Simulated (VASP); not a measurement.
Consider the following.

```
CELL_PARAMETERS angstrom
      6.65547     0.00000     0.00000
      0.00000     4.70613     0.00000
      0.00000     0.00000    34.20934
ATOMIC_POSITIONS crystal
  Sn 0.62732 0.50000 0.74095
  Sn 0.87268 0.00000 0.74095
  Sn 0.12203 0.00000 0.67208
  Sn 0.37797 0.50000 0.67208
  Sn 0.62533 0.50000 0.60307
  Sn 0.87467 0.00000 0.60307
  Sn 0.12496 0.00000 0.53433
  Sn 0.37504 0.50000 0.53433
  Sn 0.62496 0.50000 0.46567
  Sn 0.87504 0.00000 0.46567
  Sn 0.12533 0.00000 0.39693
  Sn 0.37467 0.50000 0.39693
  Sn 0.62203 0.50000 0.32792
  Sn 0.87797 0.00000 0.32792
  Sn 0.12732 0.00000 0.25905
  Sn 0.37268 0.50000 0.25905
```

Method: PBE GGA, VASP's PBE PAW potentials (set 64) (plane waves; VASP). Numerical set-up: PREC = Normal, 400 eV cut-off, 4×6×1 Γ-centred mesh, first-order Methfessel-Paxton smearing of 0.10 eV, potentials Sn_d.

Unless said otherwise, spin-orbit coupling is left out, though it shifts the bands of the heavy elements here.

### Question
What does the run give for the energy per atom (σ→0), band gap (on the k-mesh) with the smallest direct gap where there is one?

### Answer

The band gap (on the k-mesh) comes out as none (metal, semimetal or under 0.01 eV) and the energy per atom (σ→0) is -352.5 kJ/mol of atoms.

The cell is a thin slab with vacuum, built from Sn (diamond, grey tin, stable below 13 °C): (110) face, unreconstructed. Symmetry keeps the two atoms of each layer at equal height, so buckling of the surface, which could lower the energy and change the surface bands, is left out.
